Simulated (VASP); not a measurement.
VASP runs on ZnS (space group P6_3mc) share one base input (PBE GGA, plane waves, VASP's PBE PAW potentials (set 64)) and change the settings named in each case.

### POSCAR
```
ZnS
24.8454280
  0.1529379570   0.0000000000   0.0000000000
 -0.0764689584   0.1324481108   0.0000000000
  0.0000000000   0.0000000000   0.5000000000
Zn S
4 4
Cartesian
  0.0764690617   0.0441493261   0.3749650000
 -0.0000000631   0.0882987847   0.1249650000
  0.0000000000   0.0000000000   0.2500000000
  0.0000000000   0.0000000000   0.0000000000
  0.0764690617   0.0441493261   0.4688650000
 -0.0000000631   0.0882987847   0.2188650000
  0.0000000000   0.0000000000   0.3436700000
  0.0000000000   0.0000000000   0.0936700000
```

INCAR:
```
# general
SYSTEM  = ZnS
PREC    = Accurate
ENCUT   = 300
LREAL   = .FALSE.
LASPH   = .TRUE.

# electronic loop
EDIFF   = 1E-6   # SCF stop (eV)
NELM    = 100
ALGO    = Normal   # blocked Davidson
LMAXMIX = 4   # l cut-off of mixed one-centre charges

# smearing
ISMEAR  = 0   # Gaussian
SIGMA   = 0.01   # width (eV)

# functional
GGA     = PE   # PBE

# ions
ISIF    = 2   # forces and stress, cell fixed

# output
LWAVE   = .FALSE.
LCHARG  = .FALSE.
```

### KPOINTS
```
K-points
0
Gamma
 7 7 2
0 0 0
```

POTCAR, in this order: Zn S (PBE.64 set). Program: vasp_std.

```
change                                                                                                                                                  E(σ→0) (eV/atom)  pressure (GPa)  −TS (eV)
------------------------------------------------------------------------------------------------------------------------------------------------------  ----------------  --------------  --------
base run                                                                                                                                                         -3.4156            2.81    0.0000
EDIFF = 1E-09, ENCUT = 420, KPOINTS 10×10×3 Γ-centred mesh                                                                                                       -3.4169            2.86    0.0000
ENCUT = 150, KPOINTS 2×2×2 Γ-centred mesh                                                                                                                         0.3503         -231.15    0.0000
EDIFF = 1E-03, ENCUT = 150, KPOINTS 8×8×8 Γ-centred mesh                                                                                                             ___             ___       ___
ENCUT = 180, GGA removed, ISMEAR = -1, SIGMA = 0.272, KPOINTS 6×6×6 Γ-centred mesh, POTCAR Zn S (LDA.64 set)                                                     -3.3973          -85.41   -0.0127
EDIFF = 1E-04, ENCUT = 210, KPOINTS 8×8×8 Γ-centred mesh shifted by (0.5, 0.5, 0.5)                                                                              -3.2987          -22.13    0.0000
EDIFF = 1E-04, ENCUT = 240, GGA removed, SIGMA = 0.5, KPOINTS 2×2×2 Γ-centred mesh shifted by (0.5, 0.5, 0.5), POTCAR Zn S (LDA.64 set)                          -4.1567          -10.68    0.0000
AEXX = 0.2, AGGAC = 0.81, AGGAX = 0.72, ALDAC = 0.19, GGA = B3, HFRCUT = -1, ISYM = 3, LHFCALC = .TRUE., PRECFOCK = Fast, KPOINTS 2×2×2 Γ-centred mesh           -4.0870          -21.71    0.0000
AEXX = 0.25, HFSCREEN = 0.2, ISYM = 3, LHFCALC = .TRUE., PRECFOCK = Fast, KPOINTS 2×2×2 Γ-centred mesh                                                           -3.9275            4.78    0.0000
```

Question: What belongs in the gaps?

Answer: 
- EDIFF = 1E-03, ENCUT = 150, KPOINTS 8×8×8 Γ-centred mesh, E(σ→0) (eV/atom): 0.0390
- EDIFF = 1E-03, ENCUT = 150, KPOINTS 8×8×8 Γ-centred mesh, pressure (GPa): -235.51
- EDIFF = 1E-03, ENCUT = 150, KPOINTS 8×8×8 Γ-centred mesh, −TS (eV): 0.0000

The large negative pressures at cutoffs of 150 to 240 eV are mostly Pulay stress from too small a basis, not a real pull on the cell, and the energies there are unconverged too. The B3LYP pressure, from exchange with a truncated Coulomb potential (HFRCUT = -1) on a coarse 2×2×2 mesh, shouldn't be read as that functional's true pressure either. The HSE06 run uses the same coarse mesh, so its differences from the base run in energy and pressure mix the mesh's error with the functional's effect.

Energies of different potentials or functionals have different zeros.

The structure comes from a computed database's ZnS entry; how it stands against other phases isn't given here. The cell was not relaxed at this level, its lattice was scaled by up to 2.5 %.
